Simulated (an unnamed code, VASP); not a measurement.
# WS2 in two plane-wave programs, part 2 of 2

One calculation is typed for both programs; each brings its own data sets. How far apart do they land? Of the first pair: The structure shown is the start of the unnamed-code relaxation below; VASP solves that cell, so the two are compared at the walk's first step.

VASP 6.6.1 and the unnamed code.

So far: The structure; the unnamed code: relaxation, PBE; VASP: single point, PBE, start cell, pair 1.

## 3. VASP: single point, PBE, start cell, pair 1 (continued)

Level of this step: PBE, no spin polarisation; plane waves and PAW (W, S) (VASP).

Numbers of over 12 decimals in the logs are rounded to 6 here.

From OUTCAR (step 3):

```text
ion  position               nearest neighbor table
   1  0.000  0.000  0.500-   2 2.84   3 2.84   3 2.84   2 2.84   3 2.84   2 2.84
   2  0.333  0.667  0.549-   1 2.84   1 2.84   1 2.84
   3  0.667  0.333  0.451-   1 2.84   1 2.84   1 2.84

  LATTYP: Found a hexagonal cell.
 ALAT       =     4.0267140000
 C/A-ratio  =     8.3691069194

 Subroutine GETGRP returns: Found 12 space group operations
 (whereof 12 operations were pure point group operations)

The static configuration has the point symmetry D_3d.

 Found      7 irreducible k-points:

   k-points           NKPTS =      7   k-points in BZ     NKDIM =      7   number of bands    NBANDS=     15

   dimension x,y,z NGX =    30 NGY =   30 NGZ =  252
   dimension x,y,z NGXF=    60 NGYF=   60 NGZF=  504

   ENCUT  =  520.0 eV  38.22 Ry    6.18 a.u.   7.49  7.49 62.66*2*pi/ulx,y,z

   NELECT =      18.0000    total number of electrons

 k-points in reciprocal lattice and weights: Automatic mesh
   0.00000000  0.00000000  0.00000000       0.028
   0.16666667 -0.00000000  0.00000000       0.167
   0.33333333 -0.00000000  0.00000000       0.167
   0.50000000 -0.00000000  0.00000000       0.083
   0.16666667  0.16666667  0.00000000       0.167
   0.33333333  0.16666667  0.00000000       0.333
   0.33333333  0.33333333  0.00000000       0.056

 dipolmoment           0.000000      0.000000      0.000000 electrons x Angstroem

 average (electrostatic) potential at core
       1 -51.7690       2 -95.9656       3 -95.9656

 E-fermi :  -4.4436

 k-point     1 :       0.0000    0.0000    0.0000
  band No.  band energies     occupation
    ...
      7      -5.3612      2.00000
      8      -5.3612      2.00000
      9      -4.8504      2.00000
     10      -4.8504      2.00000
     11      -4.4279      0.62523
     12      -2.4346      0.00000
     13      -2.4346      0.00000
     14      -1.5682      0.00000
     15       0.3062      0.00000

 k-point     2 :       0.1667   -0.0000    0.0000
  band No.  band energies     occupation
    ...
      5      -7.2192      2.00000
      6      -6.4638      2.00000
      7      -5.8419      2.00000
      8      -5.6876      2.00000
      9      -4.8258      2.00000
     10      -4.3963      0.17199
     11      -3.9980      0.00000
     12      -2.7942      0.00000
     13      -2.4903      0.00000
     14      -0.9566      0.00000
    ...

 k-point     3 :       0.3333   -0.0000    0.0000
  band No.  band energies     occupation
    ...
      5      -7.1388      2.00000
      6      -7.1168      2.00000
      7      -6.1313      2.00000
      8      -6.0563      2.00000
      9      -4.9894      2.00000
     10      -4.1910      0.00001
     11      -3.8772      0.00000
     12      -2.5370      0.00000
     13      -2.4155      0.00000
     14      -0.5985      0.00000
    ...

  Total      -14.3359324    -14.3359356    -10.3959274      0.0000000      0.0000000     -0.0000000
  in kB      -48.5371619    -48.5371725    -35.1974880      0.0000000      0.0000000     -0.0000000
  external PRESSURE =     -44.0906074 kB  Pullay stress =       0.0000000 kB

  energy-cutoff  :      520.00
  volume of cell :      473.22
      direct lattice vectors                 reciprocal lattice vectors
     4.026714000  0.000000000  0.000000000     0.248341452  0.143379988  0.000000000
    -2.013357000  3.487237000  0.000000000     0.000000000  0.286759976  0.000000000
     0.000000000  0.000000000 33.700000000     0.000000000  0.000000000  0.029673591

 POSITION                                       TOTAL-FORCE (eV/Angst)
 -----------------------------------------------------------------------------------
      0.00000      0.00000     16.85000         0.000000     -0.000000      0.000000
     -0.00000      2.32482     18.48621        -0.000000      0.000000     -3.169838
      2.01336      1.16241     15.21379         0.000000     -0.000000      3.169838
 -----------------------------------------------------------------------------------
    total drift:                                0.000000      0.000000      0.000000

  FREE ENERGIE OF THE ION-ELECTRON SYSTEM (eV)
  ---------------------------------------------------
  free  energy   TOTEN  =       -18.5275293604 eV

  energy  without entropy=      -18.5239062834  energy(sigma->0) =      -18.52571782

 vacuum level on the upper side and lower side of the slab         1.378         1.378

 total charge
# of ion       s       p       d       tot
------------------------------------------
    1        0.433   0.286   3.446   4.165
    2        1.367   2.174   0.000   3.541
    3        1.367   2.174   0.000   3.541
--------------------------------------------------
tot          3.168   4.634   3.446  11.247

[... 3 further parts left out ...]
```

This run has no spin polarisation, so a moment on W, if there is one, isn't seen.

## 4. Side by side

Known differences besides the potentials themselves: the unnamed code cuts the interaction across the vacuum, VASP repeats the sheet with a dipole correction (LDIPOL); the data sets hold 26 valence electrons in the unnamed code (on its PAW soft_1 files) and 18 in VASP; the cutoff is 420 eV in the unnamed code and 520 eV in VASP. Total energies have different zeros and are not compared.

Forces (eV/Å; atoms numbered as in POSCAR):

| atom | unnamed code x, y, z | VASP x, y, z |
| --- | --- | --- |
| W1 | 0.000, 0.000, 0.000 | 0.000, 0.000, 0.000 |
| S2 | 0.000, 0.000, -3.136 | 0.000, 0.000, -3.170 |
| S3 | 0.000, 0.000, 3.136 | 0.000, 0.000, 3.170 |

The forces differ by 16 meV/Å r.m.s., which is 1.1 % of the r.m.s. force of 1.494 eV/Å (both taken over all components). Where the cell holds vacuum, a pressure given here is an average over it and none of the material.

## 5. The unnamed code: relaxation, PBE

This run makes the geometry at which the two programs are then compared.

The structure compared here is the end of the unnamed-code relaxation.

This is the run of step 2 again, met here at its other cell.

## 6. VASP: single point, PBE, relaxed cell, pair 2

The same cell, functional, mesh and smearing now go to VASP, with its own data sets.

The input, INCAR:

```
SYSTEM = WS2
PREC = Accurate
ENCUT = 520
EDIFF = 1E-06
NELM = 120
ISMEAR = -1
SIGMA = 0.02
LREAL = .FALSE.
ALGO = Normal
GGA = PE
NBANDS = 15
LASPH = .TRUE.
LORBIT = 11
LWAVE = .FALSE.
LCHARG = .FALSE.
ISIF = 2
LDIPOL = .TRUE.
IDIPOL = 3
DIPOL = 0.5 0.5 0.5
LVHAR = .TRUE.
GGA_COMPAT = .FALSE.
NELMDL = -8
```

The input, POSCAR:

```
WS2
1.0
    3.2131432736      0.0000000000      0.0000000000
   -1.6065716368      2.7826637009      0.0000000000
    0.0000000000      0.0000000000     33.7000000000
W S
1 2
Direct
    0.0000000000      0.0000000000      0.5000000000
    0.3333333333      0.6666666667      0.5466771428
    0.6666666667      0.3333333333      0.4533228572
```

The input, KPOINTS:

```
Automatic mesh
0
Gamma
6 6 1
0 0 0
```

Potentials, in the order of the species: W and S (PBE family, release 64).

Run with:

```console
$ mpirun -np 1 vasp_std
```

The program printed:

```text
[... set-up lines as in an earlier step ...]
 entering main loop
       N       E                     dE             d eps       ncg     rms          rms(c)
DAV:   1     0.144272968933E+03    0.14427E+03   -0.53458E+03   210   0.825E+02
DAV:   2    -0.342553365900E+01   -0.14770E+03   -0.13667E+03   375   0.146E+02
DAV:   3    -0.239877262292E+02   -0.20562E+02   -0.20267E+02   294   0.744E+01
DAV:   4    -0.244770091412E+02   -0.48928E+00   -0.47359E+00   294   0.141E+01
[...]
DAV:  23    -0.228769592371E+02   -0.74227E-05   -0.19378E-07   232   0.147E-03    0.764E-04
DAV:  24    -0.228769622625E+02   -0.30254E-05   -0.86696E-08   239   0.103E-03    0.450E-04
DAV:  25    -0.228769630851E+02   -0.82263E-06   -0.13469E-08   210   0.499E-04
   1 F= -.22876963E+02 E0= -.22876963E+02  d E =-.428978E-07
```

From OUTCAR (step 6):

```text
  Total       -0.2882600     -0.2882600     -0.2094170      0.0000000      0.0000000      0.0000000
  in kB       -1.5327602     -1.5327602     -1.1135299      0.0000000      0.0000000      0.0000000
  external PRESSURE =      -1.3930167 kB  Pullay stress =       0.0000000 kB

 POSITION                                       TOTAL-FORCE (eV/Angst)
 -----------------------------------------------------------------------------------
      0.00000      0.00000     16.85000        -0.000000      0.000000      0.000000
     -0.00000      1.85511     18.42302         0.000000      0.000000     -0.058484
      1.60657      0.92755     15.27698        -0.000000     -0.000000      0.058484
 -----------------------------------------------------------------------------------
    total drift:                                0.000000     -0.000000     -0.000000

  FREE ENERGIE OF THE ION-ELECTRON SYSTEM (eV)
  ---------------------------------------------------
  free  energy   TOTEN  =       -22.8769630851 eV

  energy  without entropy=      -22.8769630422  energy(sigma->0) =      -22.87696306

[... 1 part as in an earlier step ...]

[... 2 further parts left out ...]
[key lines of the parts left out:]
E-fermi :  -3.0796
```

## 7. Differences

What differs besides the data sets and the points named for the pairs above, as far as they apply: the data sets hold 26 valence electrons in the unnamed code (on its PAW soft_1 files) and 18 in VASP. Total energies have different zeros and are not compared.

Forces (eV/Å; atoms numbered as in POSCAR):

| atom | unnamed code x, y, z | VASP x, y, z |
| --- | --- | --- |
| W1 | 0.000, 0.000, 0.000 | 0.000, 0.000, 0.000 |
| S2 | 0.000, 0.000, 0.001 | 0.000, 0.000, -0.058 |
| S3 | 0.000, 0.000, -0.001 | 0.000, 0.000, 0.058 |

The forces differ by 28 meV/Å r.m.s., where the r.m.s. force is 0.000 eV/Å in the unnamed code and 0.028 eV/Å in VASP: the atoms lie near their places of rest in the unnamed code, so a percentage would say little (all taken over all components). Where the cell holds vacuum, a pressure given here is an average over it and none of the material.

## 8. What the set-up changes

Further runs change the set-up of one program: the unnamed code's method, potentials or start, or VASP's data sets, cutoff or form of LDA. The table gives that difference for each run.

| run | r.m.s. force difference (meV/Å) |
| --- | --- |
| as above | 28 |
| VASP with the data sets W_sv and S and a cutoff of 400 eV | 0.15 |

## 9. Results

- r.m.s. force difference (single point, PBE, start cell, pair 1): 1.1 % of the r.m.s. force
- r.m.s. force difference (single point, PBE, relaxed cell, pair 2): 28 meV/Å

**Reading.** The r.m.s. force difference is 28 meV/Å (single point, PBE, relaxed cell, pair 2), beyond the 12 meV/Å picked in this series as the mark of a large difference. The data sets hold unlike numbers of valence electrons (26 in the unnamed code and 18 in VASP), so part of the differences may come from the potentials. Single point, PBE, relaxed cell, pair 2, VASP with the data sets W_sv and S and a cutoff of 400 eV: r.m.s. force difference goes from 28 to 0.15 meV/Å. Such differences can come from data sets, numerical settings and the points named under the comparisons, not from the functional's error against experiment.

[Lines on the potential files, build, host, timing and source positions are cut from VASP's logs without a mark.]

[Logs are printed without paths, hosts, clocks, repeated set-up lines and the standing remarks that a program may print on its own settings, such as how far it seeks lower states.]

[Hosts, paths, dates, database ids (printed as entryN), source tags and the programs' standing remarks are cut or masked in the printed files.]

[VASP runs that did not converge can be left out without a line of their own.]
